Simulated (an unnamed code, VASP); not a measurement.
# AlAs in two plane-wave programs, part 3 of 3

Wanted: the spread between two codes on one cell, functional and k mesh. The cell is taken from a series of runs on this material, whose earlier steps may have relaxed, scaled, displaced or heated it; both programs get it as it stands.

VASP 6.6.1 and the unnamed code.

So far: VASP: zone-centre phonons, PBEsol, pair 1; the unnamed code: zone-centre phonons, PBEsol, pair 1; Differences; VASP: zone-centre phonons, PBEsol, pair 2; the unnamed code: zone-centre phonons, PBEsol, pair 2; Side by side.

## 8. The unnamed code: zone-centre phonons, PBEsol, pair 3

Level of this step: the unnamed code beside VASP: Kohn-Sham DFT, plane waves, PBEsol (unnamed code).

Second derivatives magnify differences that forces hide, and they need a tight electronic threshold.

The cell is taken from a series of runs on this material, whose earlier steps may have relaxed, scaled, displaced or heated it; both programs get it as it stands.

input.yaml

```yaml
crystal:
  lattice:
    - [4.2277394486, 0.0, 0.0]
    - [-2.1138697243, 3.4869807268, 0.0]
    - [0.0, 0.0, 24.7]
  atoms:
    - { symbol: Al, position: [0.3306620053, 0.6613240105, 0.4112601755] }
    - { symbol: As, position: [0.6693379947, 0.3386759895, 0.3984564237] }
  periodic: [true, true, false]
kpoints:
  mp_grid: { grid: [9, 9, 1] }
hamiltonian:
  xc: pbesol
  pseudopotentials: { kind: paw, paw: { folder: soft_1 }, xc_functional: pbe }
scf:
  occupations: { method: fixed }
output:
  eigenvalues: true
phonons:
  method: dfpt
```

The run is started by

```
$ dft run input.yaml --threads 4 --pin off --max-ram 16384MiB --backend cpu --events-out ev --progress --plain --runs-dir out
```

Numbers of over 12 decimals in the logs are rounded to 6 here.

Log:

```text
[...]
Crystal: 2 atoms, lattice volume = 364.129 Å³
Basis set: ecut = 420 eV, 7075 PW (Γ), exchange–correlation on 60×60×360 points (8 copies of the dense FFT grid, shifted against one another)
Bands: 13, of which v1, the nominal top of the filled ones, is band 9 counted from 1 (8 counted from 0)
Symmetry: 2 space group operations
k-points: 25 of 81 (time reversal used)
[...]
k-point 2: bands = [... 5 lower, -15.7613, -8.3325, -6.7877, -6.6169, -3.0777, -1.3302 (-1.3302°), -0.1806, 0.2643]
  k-point 24: bands = [... 5 lower, -15.2988, -9.8359, -7.7382, -5.9173, -2.4168, -0.6436, -0.1882, 0.6793]
  ° read free of the cell's end (the report's vacuum.weakly_bound_levels)
[...]
ASR residual: 4.420e-5 → 0.000e0 eV/Å²; symmetrization residual: 1.684e-6 eV/Å²
  ASR residual per site (eV/Å²): 1.33e-5 4.42e-5
  Γ frequencies (cm⁻¹): 0.00 0.00 0.00 95.47 379.15 389.80
[...]
[key lines of the parts left out:]
SCF converged after 11 iterations
Free energy (F): -5337.239188 eV
Fermi energy:    -5.261176 eV
```

Run time: 22 s. Hardware: 4 threads of Arm Neoverse V1, shared host; peak memory 0.98 GiB.

## 9. VASP: zone-centre phonons, PBEsol, pair 3

The same cell, functional and mesh now go to VASP, with its own data sets.

INCAR

```
SYSTEM = AlAs
PREC = Accurate
ENCUT = 500
EDIFF = 1E-08
NELM = 120
ISMEAR = 0
SIGMA = 0.01
LREAL = .FALSE.
ALGO = Normal
GGA = PS
NBANDS = 10
LORBIT = 11
LWAVE = .FALSE.
LCHARG = .FALSE.
ISIF = 2
IBRION = 8
LASPH = .TRUE.
GGA_COMPAT = .FALSE.
EFERMI = MIDGAP
NELMDL = -8
KPAR = 2
```

POSCAR

```
AlAs
1.0
    4.2277394486      0.0000000000      0.0000000000
   -2.1138697243      3.4869807268      0.0000000000
    0.0000000000      0.0000000000     24.7000000000
Al As
1 1
Direct
    0.3306620053      0.6613240105      0.4112601755
    0.6693379948      0.3386759895      0.3984564237
```

KPOINTS

```
Automatic mesh
0
Gamma
9 9 1
0 0 0
```

PAW data sets: Al and As (PBE family, release 64).

The run is started by

```
$ mpirun -np 2 vasp_std
```

Log:

```text
[... set-up lines as in an earlier step ...]
 entering main loop
       N       E                     dE             d eps       ncg     rms          rms(c)
DAV:   1     0.406944819074E+02    0.40694E+02   -0.20338E+03   500   0.461E+02
DAV:   2    -0.422459383537E+01   -0.44919E+02   -0.40784E+02   694   0.765E+01
DAV:   3    -0.921088002783E+01   -0.49863E+01   -0.49389E+01   658   0.318E+01
DAV:   4    -0.934891422465E+01   -0.13803E+00   -0.13801E+00   802   0.663E+00
[...]
DAV:  26    -0.885709180270E+01   -0.25453E-07    0.18928E-10   812   0.437E-05    0.198E-05
DAV:  27    -0.885709185249E+01   -0.49793E-07   -0.65623E-10   636   0.733E-05    0.143E-05
DAV:  28    -0.885709185640E+01   -0.39119E-08    0.28926E-10   804   0.185E-05
   1 F= -.88570919E+01 E0= -.88570919E+01  d E =0.000000E+00
 Linear response reoptimize wavefunctions to high precision
DAV:   1    -0.885709186155E+01   -0.51467E-08    0.24864E-10   686   0.204E-05
DAV:   2    -0.885709186155E+01    0.36380E-11    0.32641E-10   804   0.319E-06
 Linear response DOF=           6
 Linear response progress:
[...]
RMM:  10    -0.457955403924E-01   -0.31322E-06   -0.32261E-10  1000   0.949E-05    0.264E-05
RMM:  11    -0.457954932854E-01    0.47107E-07    0.95336E-11  1003   0.485E-05    0.113E-05
RMM:  12    -0.457954854547E-01    0.78307E-08    0.16380E-10  1014   0.664E-05    0.817E-06
 first order change of Fermi-energy  -0.15609E-01
 force on displaced ion       2 direction 2 :  -0.000 -11.238   0.105
 Linear response progress:
  Degree of freedom:   6/  6
       N       E                     dE             d eps       ncg     rms          rms(c)
RMM:   1    -0.627444748624E-01   -0.62744E-01    0.80474E-02   999   0.108E+00
RMM:   2    -0.628797831806E-01   -0.13531E-03   -0.72166E-04   827   0.168E-01    0.450E-02
RMM:   3    -0.629182941667E-01   -0.38511E-04   -0.12429E-04   956   0.481E-02    0.240E-02
RMM:   4    -0.629908114638E-01   -0.72517E-04   -0.48400E-05   975   0.269E-02    0.815E-03
[...]
RMM:  14    -0.629785467018E-01   -0.18846E-07   -0.58207E-10  1043   0.358E-05    0.743E-06
RMM:  15    -0.629786048333E-01   -0.58132E-07   -0.10516E-09  1062   0.614E-05    0.730E-06
RMM:  16    -0.629786096256E-01   -0.47923E-08   -0.62032E-10  1043   0.238E-05    0.340E-06
 first order change of Fermi-energy  -0.48188E+00
 force on displaced ion       2 direction 3 :  -0.000   0.107  -0.636
 Linear response finished
```

From OUTCAR (step 9):

```text
  Total       -2.2174662     -0.7504609     -0.0001560      0.0000000     -0.0013768      0.0000000
  in kB       -9.7569232     -3.3020524     -0.0006863      0.0000000     -0.0060581      0.0000000
  external PRESSURE =      -4.3532206 kB  Pullay stress =       0.0000000 kB

 POSITION                                       TOTAL-FORCE (eV/Angst)
 -----------------------------------------------------------------------------------
      0.00000      2.30602     10.15813        -0.000000     -0.004352      0.006937
      2.11387      1.18096      9.84187         0.000000      0.004352     -0.006937
 -----------------------------------------------------------------------------------
    total drift:                                0.000000      0.000125      0.000049

[... 1 part as in an earlier step ...]

[... 1 further part left out ...]
```

## 10. Side by side

What differs besides the data sets and the points named for the pairs above, as far as they apply: the data sets hold 18 valence electrons in the unnamed code (on its PAW soft_1 files) and 8 in VASP. Total energies have different zeros and are not compared.

Compared:

```
             quantity  unnamed  VASP  difference
optical mode 1 (cm⁻¹)    95.5   93.3     +2.37 %
optical mode 2 (cm⁻¹)   379.1  381.8     -0.71 %
optical mode 3 (cm⁻¹)   389.8  392.4     -0.67 %
```

Modes are paired by rising frequency, not by their patterns, so a pair may set unlike modes beside each other; they are those without the splitting of longitudinal modes. Where the cell holds vacuum, a pressure given here is an average over it and none of the material.

## 11. What came out

```yaml
r_m_s_difference_of_the_optical_zone_centre_modes_each_program_s_sorted_by_frequency_zone_centre_phonons_pbesol_pair_1: 2.6 cm⁻¹
difference_in_optical_mode_1_zone_centre_phonons_pbesol_pair_1: +2.3 %
r_m_s_difference_of_the_optical_zone_centre_modes_each_program_s_sorted_by_frequency_zone_centre_phonons_pbesol_pair_2: 2.5 cm⁻¹
difference_in_optical_mode_1_zone_centre_phonons_pbesol_pair_2: +2.3 %
r_m_s_difference_of_the_optical_zone_centre_modes_each_program_s_sorted_by_frequency_zone_centre_phonons_pbesol_pair_3: 2.5 cm⁻¹
difference_in_optical_mode_1_zone_centre_phonons_pbesol_pair_3: +2.4 %
```

**Reading.** The r.m.s. difference of the optical zone-centre modes, each program's sorted by frequency is 2.6 cm⁻¹ (zone-centre phonons, PBEsol, pair 1). The data sets hold unlike numbers of valence electrons (18 in the unnamed code and 8 in VASP), so part of the differences may come from the potentials. Among the rows given in per cent, the largest difference of the zone-centre phonons, PBEsol, pair 1 pair is in optical mode 1, +2.3 %. Among the rows given in per cent, the largest difference of the zone-centre phonons, PBEsol, pair 2 pair is in optical mode 1, +2.3 %. Among the rows given in per cent, the largest difference of the zone-centre phonons, PBEsol, pair 3 pair is in optical mode 1, +2.4 %. 3 further pairs of this series are not shown here. How closely two codes agree says nothing of how well the functional describes the real material.

[Lines on the potential files, build, host, timing and source positions are cut from VASP's logs without a mark.]

[Logs are printed without paths, hosts, clocks, repeated set-up lines and the standing remarks that a program may print on its own settings, such as how far it seeks lower states.]

[Hosts, paths, dates, database ids (printed as entryN), source tags and the programs' standing remarks are cut or masked in the printed files.]

[VASP runs that did not converge can be left out without a line of their own.]
